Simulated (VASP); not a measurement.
VASP runs on RbAu (space group P1) share one base input (LDA (Ceperley-Alder, Perdew-Zunger), plane waves, VASP's LDA PAW potentials (set 64)) and change the settings named in each case.

POSCAR:
```
RbAu
4.104590
  1.0000000000   0.0000000000   0.0000000000
  0.0000000000   1.0000000000   0.0000000000
  0.0000000000   0.0000000000   1.0000000000
Rb Au
1 1
Direct
  0.4980620000   0.5106880000   0.5072040000
  0.0019380000  -0.0106880000  -0.0072040000
```

**INCAR**
```
# general
SYSTEM =RbAu
PREC   =Accurate
ENCUT  =300
LREAL  =.FALSE.
LASPH  =.TRUE.

# electronic loop
EDIFF  =1E-6
NELM   =100
ALGO   =Normal
LMAXMIX=6

# smearing
ISMEAR =-1
SIGMA  =0.01

# ions
ISIF   =2

# output
LWAVE  =.FALSE.
LCHARG =.FALSE.
```

File KPOINTS:
```
Automatic mesh
0
Gamma
6 6 6
0 0 0
```

POTCAR, in this order: Rb_sv Au (LDA.64 set). Program: vasp_std.

| change | E(σ→0) (eV/atom) | pressure (GPa) | largest force (eV/Å) | gap on the mesh (eV) |
|---|---|---|---|---|
| base run | -2.8204 | -2.42 | 0.082 | 0.13 |
| GGA = PS, POTCAR Rb_sv Au (PBE.64 set) | -2.5748 | -0.94 | 0.097 | 0.20 |
| GGA_COMPAT = .FALSE., LNONCOLLINEAR = .TRUE., LSORBIT = .TRUE., MAGMOM = 0.0 0.0 0.0 0.0 0.0 0.0, program vasp_ncl | -2.9291 | -2.50 | 0.082 | 0.11 |
| KPOINTS 4×4×4 Γ-centred mesh | -2.8061 | -2.24 | 0.076 | 0.12 |
 Energies of different potentials or functionals have different zeros.

The structure comes from a computed database's RbAu entry; how it stands against other phases isn't given here. The cell was not relaxed at this level, its atoms were moved at random.
